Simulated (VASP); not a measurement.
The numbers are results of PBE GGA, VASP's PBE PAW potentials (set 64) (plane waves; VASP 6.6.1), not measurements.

VASP ran on this input.

File KPOINTS:
```
Automatic mesh
0
Gamma
4 5 1
0 0 0
```

POSCAR:
```
InAs(110) slab
1
    6.1897182090     0.0000000000     0.0000000000
    0.0000000000     4.3767916232     0.0000000000
   -0.0000000000    -0.0000000000    32.8282511686
In As
8 8
Direct
  0.9473932066   0.0000000000   0.7193156890
  0.5199765725   0.5000000000   0.6706820486
  0.0088347510   0.0000000000   0.6003387763
  0.5062045504   0.5000000000   0.5343197195
  0.0062045504   0.0000000000   0.4656802805
  0.5088347510   0.5000000000   0.3996612237
  0.0199765725   0.0000000000   0.3293179514
  0.4473932066   0.5000000000   0.2806843110
  0.2695155084   0.0000000000   0.6664985637
  0.7368618163   0.5000000000   0.7415983111
  0.2554216522   0.0000000000   0.5331125143
  0.7557919427   0.5000000000   0.6013726184
  0.2557919427   0.0000000000   0.3986273816
  0.7554216522   0.5000000000   0.4668874857
  0.2368618163   0.0000000000   0.2584016889
  0.7695155084   0.5000000000   0.3335014363
```

### INCAR
```
! general
SYSTEM  = InAs(110) slab
PREC    = Normal
ENCUT   = 400   ! plane-wave cut-off (eV)
LREAL   = .FALSE.   ! projection in real space or not
LASPH   = .TRUE.   ! aspherical one-centre terms

! electronic loop
EDIFF   = 1E-5
NELM    = 100   ! most electronic steps
NELMIN  = 4
ALGO    = Normal
LMAXMIX = 4   ! l cut-off of mixed one-centre charges

! smearing
ISMEAR  = 0   ! Gaussian
SIGMA   = 0.05   ! width (eV)

! functional
GGA     = PE

! ions
IBRION  = 2   ! conjugate gradients
NSW     = 120
ISIF    = 2   ! forces and stress, cell fixed
EDIFFG  = -0.03   ! ionic stop

! output
LWAVE   = .TRUE.
LCHARG  = .FALSE.

! other
LDIPOL  = .TRUE.
IDIPOL  = 3
DIPOL   = 0.5 0.5 0.5
```

POTCAR, in this order: In_d As (PBE.64 set). Program: vasp_std.

Unless said otherwise, spin-orbit coupling is left out, though it shifts the bands of the heavy elements here.

Question: Estimate the energy per atom (σ→0), band gap (on the k-mesh).

Answer: 
```json
{
  "energy per atom (σ→0)": "-362.9 kJ/mol of atoms",
  "band gap (on the k-mesh)": "0.31 eV"
}
```

File OSZICAR:
```
...
DAV:   4    -0.601765917226E+02    0.43441E-05   -0.66849E-05  1672   0.559E-02
   9 F= -.60176592E+02 E0= -.60176592E+02  d E =-.242468E-02
       N       E                     dE             d eps       ncg     rms          rms(c)
DAV:   1    -0.601737854709E+02    0.28106E-02   -0.16388E+00  1658   0.381E+00    0.294E-01
DAV:   2    -0.601775246856E+02   -0.37392E-02   -0.38674E-02  2240   0.922E-01    0.982E-02
DAV:   3    -0.601775578330E+02   -0.33147E-04   -0.70444E-04  2378   0.148E-01    0.985E-02
DAV:   4    -0.601775617377E+02   -0.39047E-05   -0.47250E-05  1472   0.421E-02
  10 F= -.60177562E+02 E0= -.60177562E+02  d E =-.970015E-03
```

The cell is a thin slab with vacuum, built from InAs (zinc blende): (110) face.
